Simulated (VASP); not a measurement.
Computed with PBE GGA, VASP's PBE PAW potentials (set 64) (plane waves; VASP).

The input files of a VASP run:

File POSCAR:
```
SrTiO3
1
    3.9815640000     0.0000000000     0.0000000000
    0.0000000000     3.9815640000     0.0000000000
    0.0000000000     0.0000000000     3.9815640000
Sr Ti O
1 1 3
Direct
  0.0000000000   0.0000000000   0.0000000000
  0.5000000000   0.5000000000   0.5000000000
  0.5000000000   0.0000000000   0.5000000000
  0.0000000000   0.5000000000   0.5000000000
  0.5000000000   0.5000000000   0.0000000000
```

**KPOINTS**
```
Automatic
0
gamma
  6 6 6
0 0 0
```

INCAR:
```
! general
SYSTEM  = SrTiO3
PREC    = Accurate
ENCUT   = 320
LREAL   = F   ! projection in real space or not
LASPH   = T   ! aspherical one-centre terms

! electronic loop
EDIFF   = 1E-04   ! SCF stop (eV)
NELM    = 100
ALGO    = Normal
LMAXMIX = 4

! smearing
ISMEAR  = 0
SIGMA   = 0.01   ! width (eV)

! functional
GGA     = PE   ! PBE

! ions
ISIF    = 2   ! forces and stress, cell fixed

! output
LWAVE   = F
LCHARG  = F
```

POTCAR, in this order: Sr_sv Ti_sv O (PBE.64 set). Program: vasp_std.

The run wrote:

### OUTCAR
```
 ion  position               nearest neighbor table
   1  0.000  0.000  0.000-   3 2.82   4 2.82   5 2.82   3 2.82   4 2.82   4 2.82   5 2.82   4 2.82
                             3 2.82   5 2.82   3 2.82   5 2.82   2 3.45   2 3.45   2 3.45   2 3.45
   2  0.500  0.500  0.500-   3 1.99   4 1.99   5 1.99   5 1.99   3 1.99   4 1.99   1 3.45   1 3.45
                             1 3.45   1 3.45   1 3.45   1 3.45   1 3.45   1 3.45
   3  0.500  0.000  0.500-   2 1.99   2 1.99   1 2.82   1 2.82   1 2.82   1 2.82
   4  0.000  0.500  0.500-   2 1.99   2 1.99   1 2.82   1 2.82   1 2.82   1 2.82
   5  0.500  0.500  0.000-   2 1.99   2 1.99   1 2.82   1 2.82   1 2.82   1 2.82
  LATTYP: Found a simple cubic cell.
 ALAT       =     3.9815640000
 Subroutine PRICEL returns:
 Original cell was already a primitive cell.
 Subroutine GETGRP returns: Found 48 space group operations
The static configuration has the point symmetry O_h .
The dynamic configuration has the point symmetry O_h .
 Subroutine INISYM returns: Found 48 space group operations
 Subroutine IBZKPT returns following result:
 Found     20 irreducible k-points:

 Following reciprocal coordinates:
            Coordinates               Weight
  0.000000  0.000000  0.000000      1.000000
  0.166667  0.000000  0.000000      6.000000
  0.333333  0.000000  0.000000      6.000000
  0.500000  0.000000  0.000000      3.000000
  0.166667  0.166667  0.000000     12.000000
  0.333333  0.166667  0.000000     24.000000
  0.500000  0.166667  0.000000     12.000000
  0.333333  0.333333  0.000000     12.000000
  0.500000  0.333333  0.000000     12.000000
  0.500000  0.500000  0.000000      3.000000
  0.166667  0.166667  0.166667      8.000000
  0.333333  0.166667  0.166667     24.000000
  0.500000  0.166667  0.166667     12.000000
  0.333333  0.333333  0.166667     24.000000
  0.500000  0.333333  0.166667     24.000000
  0.500000  0.500000  0.166667      6.000000
  0.333333  0.333333  0.333333      8.000000
  0.500000  0.333333  0.333333     12.000000
  0.500000  0.500000  0.333333      6.000000
  0.500000  0.500000  0.500000      1.000000
   k-points           NKPTS =     20   k-points in BZ     NKDIM =     20   number of bands    NBANDS=     24
   number of dos      NEDOS =    301   number of ions     NIONS =      5
   total plane-waves  NPLWV =  13824
   dimension x,y,z NGX =    24 NGY =   24 NGZ =   24
   dimension x,y,z NGXF=    48 NGYF=   48 NGZF=   48
   ions per type =               1   1   3
   PREC   = accura    normal or accurate (medium, high low for compatibility)
   ISTART =      0    job   : 0-new  1-cont  2-samecut
   ICHARG =      2    charge: 1-file 2-atom 10-const
   ISPIN  =      1    spin polarized calculation?
   LNONCOLLINEAR =      F non collinear calculations
   LSORBIT =      F    spin-orbit coupling
   INIWAV =      1    electr: 0-lowe 1-rand  2-diag
   ENCUT  =  320.0 eV  23.52 Ry    4.85 a.u.   5.81  5.81  5.81*2*pi/ulx,y,z
   NELM   =    100;   NELMIN=  2; NELMDL= -5     # of ELM steps
   EDIFF  = 0.1E-03   stopping-criterion for ELM
   LREAL  =      F    real-space projection
   NLSPLINE    = F    spline interpolate recip. space projectors
   LMAXMIX     =    4 max onsite mixed and CHGCAR
   VOSKOWN=      0    Vosko Wilk Nusair interpolation
   EDIFFG = 0.1E-02   stopping-criterion for IOM
   NSW    =      0    number of steps for IOM
   NBLOCK =      1;   KBLOCK =      1    inner block; outer block
   IBRION =     -1    ionic relax: 0-MD 1-quasi-New 2-CG
   NFREE  =      0    steps in history (QN), initial steepest desc. (CG)
   ISIF   =      2    stress and relaxation
   ISYM   =      2    0-nonsym 1-usesym 2-fastsym
   TEIN   =    0.0    initial temperature
   TEBEG  =    0.0;   TEEND  =   0.0 temperature during run
   SMASS  =  -3.00    Nose mass-parameter (am)
   PSTRESS=    0.0 pullay stress
   NELECT =      40.0000    total number of electrons
   EFERMI =   0.00;   METHOD = LEGACY
   ISMEAR =     0;   SIGMA  =   0.01  broadening in eV -4-tet -1-fermi 0-gaus
...
```

File OSZICAR:
```
       N       E                     dE             d eps       ncg     rms          rms(c)
DAV:   1     0.357185410474E+03    0.35719E+03   -0.16825E+04   960   0.132E+03
DAV:   2    -0.174485761366E+02   -0.37463E+03   -0.36990E+03  1224   0.411E+02
DAV:   3    -0.488102284285E+02   -0.31362E+02   -0.31338E+02  1440   0.121E+02
DAV:   4    -0.501194068205E+02   -0.13092E+01   -0.13087E+01  1400   0.207E+01
DAV:   5    -0.501549879101E+02   -0.35581E-01   -0.35580E-01  1312   0.274E+00    0.248E+01
DAV:   6    -0.404830943822E+02    0.96719E+01   -0.59077E+01  1488   0.681E+01    0.145E+01
DAV:   7    -0.404840560597E+02   -0.96168E-03   -0.82010E+00  1248   0.210E+01    0.944E+00
DAV:   8    -0.405295289886E+02   -0.45473E-01   -0.25006E+00  1208   0.158E+01    0.365E+00
DAV:   9    -0.403696799046E+02    0.15985E+00   -0.77149E-01  1104   0.812E+00    0.846E-01
DAV:  10    -0.403760757553E+02   -0.63959E-02   -0.91852E-02  1352   0.199E+00    0.843E-01
DAV:  11    -0.403673030925E+02    0.87727E-02   -0.72229E-02  1344   0.235E+00    0.218E-01
DAV:  12    -0.403668626073E+02    0.44049E-03   -0.40746E-03  1152   0.728E-01    0.544E-02
DAV:  13    -0.403669567953E+02   -0.94188E-04   -0.46023E-04  1056   0.223E-01
   1 F= -.40366957E+02 E0= -.40366957E+02  d E =-.875298E-28
```

### OUTCAR
```
------------------------ aborting loop because EDIFF is reached ----------------------------------------
  FORCE on cell =-STRESS in cart. coord.  units (eV):
  Direction    XX          YY          ZZ          XY          YZ          ZX
  --------------------------------------------------------------------------------------
  Total      -12.0228204    -12.0228204    -12.0228204     -0.0000000     -0.0000000      0.0000000
  in kB     -305.1798394   -305.1798394   -305.1798394     -0.0000000     -0.0000000      0.0000000
  external PRESSURE =    -305.1798394 kB  Pullay stress =       0.0000000 kB
  volume of cell :       63.12
      direct lattice vectors                 reciprocal lattice vectors
     3.981564000  0.000000000  0.000000000     0.251157585  0.000000000  0.000000000
     0.000000000  3.981564000  0.000000000     0.000000000  0.251157585  0.000000000
     0.000000000  0.000000000  3.981564000     0.000000000  0.000000000  0.251157585
 POSITION                                       TOTAL-FORCE (eV/Angst)
 -----------------------------------------------------------------------------------
      0.00000      0.00000      0.00000         0.000000      0.000000      0.000000
      1.99078      1.99078      1.99078         0.000000      0.000000      0.000000
      1.99078      0.00000      1.99078         0.000000      0.000000      0.000000
      0.00000      1.99078      1.99078         0.000000      0.000000      0.000000
      1.99078      1.99078      0.00000         0.000000      0.000000      0.000000
 -----------------------------------------------------------------------------------
    total drift:                                0.000000     -0.000000     -0.000000
  FREE ENERGIE OF THE ION-ELECTRON SYSTEM (eV)
  ---------------------------------------------------
  free  energy   TOTEN  =       -40.3669567953 eV

  energy  without entropy=      -40.3669567953  energy(sigma->0) =      -40.36695680
```
(Selected blocks of OUTCAR.)

At this cut-off the stress carries a Pulay error, which pulls relaxed volumes low.

The structure comes from a computed database's SrTiO3 entry; how it stands against other phases isn't given here. The cell was not relaxed at this level. The run is one of a series of settings (EDIFF = 1E-04, ENCUT = 320, KPOINTS 6×6×6 Γ-centred mesh against the base run), some of them coarse on purpose.
